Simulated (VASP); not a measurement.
**Which magnetic order does MnF2 take?**

Aim: compare collinear orders of MnF2. The start is a cell from a database of measured crystal structures.

Method: PBE, DFT+U (Mn d 4 eV), spin-polarised, from parallel moments; plane waves and PAW (Mn_pv, F), in the first sound run; inputs show where later runs differ, in VASP 6.6.1.

### Step 1. The structure

Symmetry: P4_2/mnm, No. 136, tetragonal system. Conventional cell: a = 4.874 Å, b = 4.874 Å, c = 3.311 Å, α = 90.00°, β = 90.00°, γ = 90.00°. Mn has 6 F at 2.10 to 2.13 Å nearest. Nearest to F lie 3 Mn at 2.10 to 2.13 Å. Farther neighbours and most contacts between anions are not listed.

### Step 2. Magnetic order, 6 atoms, start order ferro

Each run starts from other signs of the moments at the same geometry and cutoff; gentle mixing helps it keep them. Any wave vector in a name is a fraction of the reciprocal vectors of the first cell as typed.

File INCAR:

```
SYSTEM = MnF2
PREC = Accurate
ENCUT = 480
EDIFF = 1E-06
NELM = 150
ISMEAR = -1
SIGMA = 0.02
LREAL = .FALSE.
ALGO = Normal
GGA = PE
NBANDS = 36
ISPIN = 2
MAGMOM = 4.5 4.5 0 0 0 0
LDAU = .TRUE.
LDAUTYPE = 2
LDAUL = 2 -1
LDAUU = 4 0
LDAUJ = 0 0
LDAUPRINT = 1
LASPH = .TRUE.
LMAXMIX = 4
LORBIT = 11
LWAVE = .FALSE.
LCHARG = .TRUE.
KPAR = 4
AMIX = 0.2
BMIX = 1E-04
AMIX_MAG = 0.8
BMIX_MAG = 1E-04
```

File POSCAR:

```
MnF2
1.0
    4.8738000000      0.0000000000      0.0000000000
    0.0000000000      4.8738000000      0.0000000000
    0.0000000000      0.0000000000      3.3107000000
Mn F
2 4
Direct
    0.0000000000      0.0000000000      0.0000000000
    0.5000000000      0.5000000000      0.5000000000
    0.3053000000      0.3053000000      0.0000000000
    0.1947000000      0.8053000000      0.5000000000
    0.6947000000      0.6947000000      0.0000000000
    0.8053000000      0.1947000000      0.5000000000
```

File KPOINTS:

```
Automatic mesh
0
Gamma
6 6 10
0 0 0
```

The projector-augmented-wave data sets are Mn_pv and F (PBE family, release 64).

On the command line:

```sh
$ mpirun -np 4 vasp_std
```

What it wrote:

```text
[banner, memory and clock lines left out]
running    4 mpi-ranks, on    1 nodes
 distrk:  each k-point on    1 cores,    4 groups
 distr:  one band on    1 cores,    1 groups

 POSCAR found type information on POSCAR MnF
 POSCAR found :  2 types and       6 ions
 LDA part: xc-table for (Slater+PW92), standard interpolation
 POSCAR, INCAR and KPOINTS ok, starting setup
 FFT: planning ... GRIDC
 FFT: planning ... GRID_SOFT
 FFT: planning ... GRID
 WAVECAR not read
 entering main loop
       N       E                     dE             d eps       ncg     rms          rms(c)
DAV:   1     0.678276089229E+03    0.67828E+03   -0.29443E+04  8892   0.160E+03
DAV:   2     0.246425268209E+02   -0.65363E+03   -0.61194E+03  9400   0.484E+02
DAV:   3    -0.370686517740E+02   -0.61711E+02   -0.61097E+02  9332   0.162E+02
DAV:   4    -0.381993055749E+02   -0.11307E+01   -0.11279E+01  9460   0.238E+01
DAV:   5    -0.382135092125E+02   -0.14204E-01   -0.14202E-01  9132   0.281E+00    0.215E+01
DAV:   6    -0.383649895370E+02   -0.15148E+00   -0.65787E+00  9880   0.192E+01    0.172E+01
DAV:   7    -0.377974603508E+02    0.56753E+00   -0.49812E+00 10704   0.166E+01    0.140E+01
DAV:   8    -0.376107172969E+02    0.18674E+00   -0.12624E+00  9292   0.139E+01    0.555E+00
DAV:   9    -0.377920820095E+02   -0.18136E+00   -0.37703E-01 10088   0.782E+00    0.316E+00
DAV:  10    -0.378069786311E+02   -0.14897E-01   -0.77723E-02  9256   0.154E+00    0.906E-01
DAV:  11    -0.378077718155E+02   -0.79318E-03   -0.37024E-03 10216   0.713E-01    0.324E-01
DAV:  12    -0.378079687884E+02   -0.19697E-03   -0.36742E-03  8836   0.396E-01    0.132E-01
DAV:  13    -0.378078513765E+02    0.11741E-03   -0.47526E-04  9772   0.166E-01    0.897E-02
DAV:  14    -0.378078134471E+02    0.37929E-04   -0.15977E-04  9024   0.101E-01    0.368E-02
DAV:  15    -0.378078158295E+02   -0.23824E-05   -0.65857E-06  9016   0.193E-02    0.113E-02
DAV:  16    -0.378078159472E+02   -0.11772E-06   -0.19014E-06  7496   0.141E-02
   1 F= -.37807816E+02 E0= -.37807816E+02  d E =-.300325E-11  mag=    10.0000
```

Wall time 32 s (4 MPI ranks of Intel Xeon Platinum 8559C (Emerald Rapids), shared host); peak memory 1.3 GiB; 2.1 min of CPU time.

Lines that name or quote the potential files are left out of all logs, and their timing lines are given in words.

From OUTCAR (step 2):

```text
ion  position               nearest neighbor table
   1  0.000  0.000  0.000-   3 2.10   5 2.10   4 2.13   6 2.13   4 2.13   6 2.13
   2  0.500  0.500  0.500-   4 2.10   6 2.10   5 2.13   3 2.13   3 2.13   5 2.13
   3  0.305  0.305  0.000-   1 2.10   2 2.13   2 2.13
   4  0.195  0.805  0.500-   2 2.10   1 2.13   1 2.13
   5  0.695  0.695  0.000-   1 2.10   2 2.13   2 2.13
   6  0.805  0.195  0.500-   2 2.10   1 2.13   1 2.13

  LATTYP: Found a simple tetragonal cell.
 ALAT       =     4.8738000000
 C/A-ratio  =     0.6792851574

 Subroutine GETGRP returns: Found 16 space group operations
 (whereof  8 operations were pure point group operations)

The static configuration has the point symmetry D_2h.
 The point group associated with its full space group is D_4h.

 Found     60 irreducible k-points:

   k-points           NKPTS =     60   k-points in BZ     NKDIM =     60   number of bands    NBANDS=     36

   dimension x,y,z NGX =    36 NGY =   36 NGZ =   24
   dimension x,y,z NGXF=    72 NGYF=   72 NGZF=   48

   ENCUT  =  480.0 eV  35.28 Ry    5.94 a.u.   8.71  8.71  5.91*2*pi/ulx,y,z

   NELECT =      54.0000    total number of electrons

 k-points in reciprocal lattice and weights: Automatic mesh
   0.00000000  0.00000000  0.00000000       0.003
   0.16666667  0.00000000  0.00000000       0.011
   0.33333333  0.00000000  0.00000000       0.011
   0.50000000  0.00000000  0.00000000       0.006
   0.16666667  0.16666667  0.00000000       0.011
   0.33333333  0.16666667  0.00000000       0.022
   0.50000000  0.16666667  0.00000000       0.011
   0.33333333  0.33333333  0.00000000       0.011
   0.50000000  0.33333333  0.00000000       0.011
[...]
0.50000000  0.33333333  0.50000000       0.011
   0.50000000  0.50000000  0.50000000       0.003

atom =   1  type =  1  l = 2

 onsite density matrix

spin component  1

  0.9709  0.0000 -0.0194  0.0000  0.0000
  0.0000  0.9659  0.0000 -0.0167  0.0000
 -0.0194  0.0000  0.9607  0.0000  0.0000
  0.0000 -0.0167  0.0000  0.9659  0.0000
  0.0000  0.0000  0.0000  0.0000  0.9489

spin component  2

  0.0434  0.0000 -0.0240  0.0000  0.0000
  0.0000  0.0356  0.0000 -0.0214  0.0000
 -0.0240  0.0000  0.0291  0.0000 -0.0000
  0.0000 -0.0214  0.0000  0.0356  0.0000
  0.0000  0.0000 -0.0000  0.0000  0.0131

 occupancies and eigenvectors

  o =  0.0113  v =  0.0000  0.0000  0.0000  0.0000  0.0000 -0.5980 -0.0000 -0.8015 -0.0000 -0.0000      0.0000  0.0000  0.0000  0.0000  0.0000  0.0000  0.0000  0.0000  0.0000  0.0000
  o =  0.0131  v =  0.0000  0.0000  0.0000  0.0000  0.0000  0.0000 -0.0000  0.0000 -0.0000 -1.0000      0.0000  0.0000  0.0000  0.0000  0.0000  0.0000  0.0000  0.0000  0.0000  0.0000
  o =  0.0142  v =  0.0000  0.0000  0.0000  0.0000  0.0000  0.0000 -0.7071 -0.0000 -0.7071  0.0000      0.0000  0.0000  0.0000  0.0000  0.0000  0.0000  0.0000  0.0000  0.0000  0.0000
  o =  0.0570  v =  0.0000  0.0000  0.0000  0.0000  0.0000  0.0000 -0.7071 -0.0000  0.7071  0.0000      0.0000  0.0000  0.0000  0.0000  0.0000  0.0000  0.0000  0.0000  0.0000  0.0000
  o =  0.0613  v =  0.0000  0.0000  0.0000  0.0000  0.0000 -0.8015 -0.0000  0.5980  0.0000 -0.0000      0.0000  0.0000  0.0000  0.0000  0.0000  0.0000  0.0000  0.0000  0.0000  0.0000
  o =  0.9457  v = -0.6106  0.0000 -0.7919  0.0000  0.0000  0.0000  0.0000  0.0000  0.0000  0.0000      0.0000  0.0000  0.0000  0.0000  0.0000  0.0000  0.0000  0.0000  0.0000  0.0000
  o =  0.9489  v =  0.0000  0.0000 -0.0000  0.0000 -1.0000  0.0000  0.0000  0.0000  0.0000  0.0000      0.0000  0.0000  0.0000  0.0000  0.0000  0.0000  0.0000  0.0000  0.0000  0.0000
  o =  0.9492  v =  0.0000 -0.7071  0.0000 -0.7071 -0.0000  0.0000  0.0000  0.0000  0.0000  0.0000      0.0000  0.0000  0.0000  0.0000  0.0000  0.0000  0.0000  0.0000  0.0000  0.0000
  o =  0.9826  v =  0.0000 -0.7071  0.0000  0.7071 -0.0000  0.0000  0.0000  0.0000  0.0000  0.0000      0.0000  0.0000  0.0000  0.0000  0.0000  0.0000  0.0000  0.0000  0.0000  0.0000
  o =  0.9858  v = -0.7919  0.0000  0.6106  0.0000 -0.0000  0.0000  0.0000  0.0000  0.0000  0.0000      0.0000  0.0000  0.0000  0.0000  0.0000  0.0000  0.0000  0.0000  0.0000  0.0000

atom =   2  type =  1  l = 2

 onsite density matrix

spin component  1

  0.9709  0.0000  0.0194  0.0000  0.0000
  0.0000  0.9659  0.0000  0.0167  0.0000
  0.0194  0.0000  0.9607  0.0000 -0.0000
  0.0000  0.0167  0.0000  0.9659  0.0000
  0.0000  0.0000 -0.0000  0.0000  0.9489

spin component  2

  0.0434  0.0000  0.0240  0.0000 -0.0000
  0.0000  0.0356  0.0000  0.0214  0.0000
  0.0240  0.0000  0.0291  0.0000  0.0000
  0.0000  0.0214  0.0000  0.0356  0.0000
 -0.0000  0.0000  0.0000  0.0000  0.0131

 occupancies and eigenvectors

  o =  0.0113  v =  0.0000  0.0000  0.0000  0.0000  0.0000 -0.5980 -0.0000  0.8015  0.0000 -0.0000      0.0000  0.0000  0.0000  0.0000  0.0000  0.0000  0.0000  0.0000  0.0000  0.0000
  o =  0.0131  v =  0.0000  0.0000  0.0000  0.0000  0.0000 -0.0000  0.0000  0.0000  0.0000  1.0000      0.0000  0.0000  0.0000  0.0000  0.0000  0.0000  0.0000  0.0000  0.0000  0.0000
  o =  0.0142  v =  0.0000  0.0000  0.0000  0.0000  0.0000  0.0000  0.7071  0.0000 -0.7071 -0.0000      0.0000  0.0000  0.0000  0.0000  0.0000  0.0000  0.0000  0.0000  0.0000  0.0000
  o =  0.0570  v =  0.0000  0.0000  0.0000  0.0000  0.0000  0.0000 -0.7071  0.0000 -0.7071  0.0000      0.0000  0.0000  0.0000  0.0000  0.0000  0.0000  0.0000  0.0000  0.0000  0.0000
  o =  0.0613  v =  0.0000  0.0000  0.0000  0.0000  0.0000 -0.8015 -0.0000 -0.5980  0.0000 -0.0000      0.0000  0.0000  0.0000  0.0000  0.0000  0.0000  0.0000  0.0000  0.0000  0.0000
  o =  0.9457  v = -0.6106  0.0000  0.7919 -0.0000  0.0000  0.0000  0.0000  0.0000  0.0000  0.0000      0.0000  0.0000  0.0000  0.0000  0.0000  0.0000  0.0000  0.0000  0.0000  0.0000
  o =  0.9489  v = -0.0000  0.0000  0.0000 -0.0000 -1.0000  0.0000  0.0000  0.0000  0.0000  0.0000      0.0000  0.0000  0.0000  0.0000  0.0000  0.0000  0.0000  0.0000  0.0000  0.0000
  o =  0.9492  v =  0.0000  0.7071 -0.0000 -0.7071  0.0000  0.0000  0.0000  0.0000  0.0000  0.0000      0.0000  0.0000  0.0000  0.0000  0.0000  0.0000  0.0000  0.0000  0.0000  0.0000
  o =  0.9826  v = -0.0000 -0.7071 -0.0000 -0.7071 -0.0000  0.0000  0.0000  0.0000  0.0000  0.0000      0.0000  0.0000  0.0000  0.0000  0.0000  0.0000  0.0000  0.0000  0.0000  0.0000
  o =  0.9858  v = -0.7919  0.0000 -0.6106  0.0000  0.0000  0.0000  0.0000  0.0000  0.0000  0.0000      0.0000  0.0000  0.0000  0.0000  0.0000  0.0000  0.0000  0.0000  0.0000  0.0000

 average (electrostatic) potential at core
       1 -70.9356       2 -70.9356       3 -77.0063       4 -77.0063       5 -77.0063
       6 -77.0063

 E-fermi :   2.5125

 spin component 1
 k-point     1 :       0.0000    0.0000    0.0000
  band No.  band energies     occupation
    ...
     28      -0.0882      1.00000
     29       0.4570      1.00000
     30       1.5508      1.00000
     31       1.5508      1.00000
     32       2.1149      1.00000
     33       4.5659      0.00000
     34       9.9433      0.00000
     35       9.9433      0.00000
     36      11.2014      0.00000

 k-point     2 :       0.1667    0.0000    0.0000
  band No.  band energies     occupation
    ...
     28       0.0968      1.00000
     29       0.4030      1.00000
     30       1.5146      1.00000
     31       1.5234      1.00000
     32       2.0168      1.00000
     33       4.9039      0.00000
     34       9.3006      0.00000
     35      10.1269      0.00000
     36      11.4640      0.00000

 k-point     3 :       0.3333    0.0000    0.0000
  band No.  band energies     occupation
    ...
     28       0.2382      1.00000
     29       0.6495      1.00000
     30       1.4427      1.00000
     31       1.4599      1.00000
     32       1.7159      1.00000
     33       5.7764      0.00000
     34       8.1570      0.00000
     35      10.6217      0.00000
     36      11.5453      0.00000

 k-point     4 :       0.5000    0.0000    0.0000
  band No.  band energies     occupation
    ...
     28       0.0158      1.00000
     29       1.2362      1.00000
     30       1.2362      1.00000
     31       1.4152      1.00000
     32       1.4152      1.00000
     33       6.9277      0.00000
     34       6.9277      0.00000
     35      11.2188      0.00000
     36      11.2188      0.00000

 k-point     5 :       0.1667    0.1667    0.0000
  band No.  band energies     occupation
    ...
     28       0.2265      1.00000
     29       0.3623      1.00000
     30       1.4513      1.00000
     31       1.5498      1.00000
     32       1.9089      1.00000
     33       5.2272      0.00000
     34       9.3241      0.00000
     35       9.6582      0.00000
     36      11.6546      0.00000

 k-point     6 :       0.3333    0.1667    0.0000
  band No.  band energies     occupation
    ...
     28       0.2432      1.00000
     29       0.6201      1.00000
     30       1.4142      1.00000
     31       1.5178      1.00000
     32       1.5952      1.00000
     33       6.0599      0.00000
     34       8.3373      0.00000
     35      10.0197      0.00000
     36      11.3544      0.00000

  Total        1.9157832      1.9157832      2.2251170     -0.0000000      0.0000000      0.0000000
  in kB       39.0302836     39.0302836     45.3323454     -0.0000000      0.0000000      0.0000000
  external PRESSURE =      41.1309709 kB  Pullay stress =       0.0000000 kB

  energy-cutoff  :      480.00
  volume of cell :       78.64
      direct lattice vectors                 reciprocal lattice vectors
     4.873800000  0.000000000  0.000000000     0.205178711  0.000000000  0.000000000
     0.000000000  4.873800000  0.000000000     0.000000000  0.205178711  0.000000000
     0.000000000  0.000000000  3.310700000     0.000000000  0.000000000  0.302050926

 POSITION                                       TOTAL-FORCE (eV/Angst)
 -----------------------------------------------------------------------------------
      0.00000      0.00000      0.00000        -0.000000      0.000000      0.000000
      2.43690      2.43690      1.65535        -0.000000      0.000000      0.000000
      1.48797      1.48797      0.00000        -0.037688     -0.037688     -0.000000
      0.94893      3.92487      1.65535         0.037688     -0.037688      0.000000
      3.38583      3.38583      0.00000         0.037688      0.037688      0.000000
      3.92487      0.94893      1.65535        -0.037688      0.037688      0.000000
 -----------------------------------------------------------------------------------
    total drift:                                0.000000      0.000000      0.000000

  FREE ENERGIE OF THE ION-ELECTRON SYSTEM (eV)
  ---------------------------------------------------
  free  energy   TOTEN  =       -37.8078159472 eV

  energy  without entropy=      -37.8078159472  energy(sigma->0) =      -37.80781595

 total charge
# of ion       s       p       d       tot
------------------------------------------
    1        0.165   6.148   4.951  11.263
    2        0.165   6.148   4.951  11.263
    3        1.740   4.381   0.000   6.121
    4        1.740   4.381   0.000   6.121
    5        1.740   4.381   0.000   6.121
    6        1.740   4.381   0.000   6.121
--------------------------------------------------
tot          7.288  29.818   9.901  47.008

 magnetization (x)
# of ion       s       p       d       tot
------------------------------------------
    1        0.024   0.022   4.646   4.691
    2        0.024   0.022   4.646   4.691
    3        0.007   0.051   0.000   0.058
    4        0.007   0.051   0.000   0.058
    5        0.007   0.051   0.000   0.058
    6        0.007   0.051   0.000   0.058
--------------------------------------------------
tot          0.074   0.247   9.291   9.613

[... 6 further parts left out ...]
```

The magnetic state follows from one typed start and may not be the lowest. The gap is read on the k-mesh alone, so it is an upper bound where the band edges lie off the mesh.

Numbers from this step:

```
electronic cycles                                 : 16
electrons                                         : 54
free energy (TOTEN)                               : -37.81 eV
Fermi energy                                      : 2.513 eV
moment of the cell, from the last line of the log : 10 μB
metallic                                          : no
gap on the k-mesh                                 : 2.451 eV
least direct gap on the k-mesh                    : 2.451 eV
```

Spin moment in the PAW sphere by atom:

```
atom  spin moment in the PAW sphere (μB)
 Mn1                                4.69
 Mn2                                4.69
  F3                                0.06
  F4                                0.06
  F5                                0.06
  F6                                0.06
```

Spin density in the ab plane at fractional z = 0.000, with atoms of Mn and F within 0.2 Å of it.

Values in e/Å³, 13 rows by 14 columns, each cell a mean:
```
5.0 2.4 0.5 0.1 0.0 0.0 0.0 0.0 0.0 0.0 0.0 0.2 1.0 3.7
1.1 0.6 0.2 0.0 0.0 0.0 0.0 0.0 0.0 0.0 0.0 0.1 0.3 0.8
0.2 0.1 0.0 0.0 0.0 0.0 0.0 0.0 0.0 0.1 0.0 0.0 0.0 0.1
0.0 0.0 0.0 0.0 0.0 0.0 0.0 0.0 0.0 0.1 0.1 0.0 0.0 0.0
0.0 0.0 0.0 0.0 0.0 0.0 0.0 0.0 0.0 0.1 0.1 0.0 0.0 0.0
0.0 0.0 0.0 0.0 0.0 0.0 0.0 0.0 0.0 0.0 0.0 0.0 0.0 0.0
0.0 0.0 0.0 0.0 0.0 0.0 0.0 0.0 0.0 0.0 0.0 0.0 0.0 0.0
0.0 0.0 0.0 0.0 0.1 0.0 0.0 0.0 0.0 0.0 0.0 0.0 0.0 0.0
0.0 0.0 0.0 0.1 0.2 0.1 0.0 0.0 0.0 0.0 0.0 0.0 0.0 0.0
0.1 0.0 0.0 0.0 0.1 0.1 0.0 0.0 0.0 0.0 0.0 0.0 0.0 0.1
0.4 0.2 0.1 0.0 0.0 0.0 0.0 0.0 0.0 0.0 0.0 0.1 0.1 0.3
2.8 1.3 0.3 0.1 0.0 0.0 0.0 0.0 0.0 0.0 0.0 0.1 0.6 2.1
6.8 3.3 0.6 0.1 0.0 0.0 0.0 0.0 0.0 0.0 0.0 0.2 1.4 5.0
```
Columns run along a (4.9 Å), rows up along b (4.9 Å). Atoms in or near the plane, at fractional coordinates: Mn at (0.00, 0.00), F at (0.31, 0.31), F at (0.69, 0.69).

Valence density in the ab plane at fractional z = 0.000, with atoms of Mn and F within 0.2 Å of it. It is the smooth field of the valence electrons, not physical close to the nuclei.

Ten steps, logarithmic in the rise over the least value, from '_' (0 e/Å³) to '@' (16 e/Å³), each cell a mean:
```
@@##==..____________..::**%%
**==::__________::----::--++
::..__________::==####++::::
______________--**@@@@**--..
______________::++%%%%**::__
______________..--++++--..__
____..::--::............____
__..--++##**--..____________
__..==##@@%%++..____________
....==##%%##==..____________
==----==++==::__________..--
%%**--::::..__________..==##
@@%%++..______________::**@@
```
Columns run along a (4.9 Å), rows up along b (4.9 Å). Atoms in or near the plane, at fractional coordinates: Mn at (0.00, 0.00), F at (0.31, 0.31), F at (0.69, 0.69).

The largest moment at the end is 4.69 μB, and the moments of the cell sum to 10.00 μB.

(Part 1 of 5 ends here.)

[Lines on the potential files, build, host, timing and source positions are cut from VASP's logs without a mark.]

[Logs are printed without paths, hosts, clocks, repeated set-up lines and the standing remarks that a program may print on its own settings, such as how far it seeks lower states.]

[Hosts, paths, dates, database ids (printed as entryN), source tags and the programs' standing remarks are cut or masked in the printed files.]

[Runs that stopped without an error message from VASP are left out.]

[In band tables of VASP the shares of atoms and orbitals are scaled to a sum of 1 inside the atoms' spheres.]
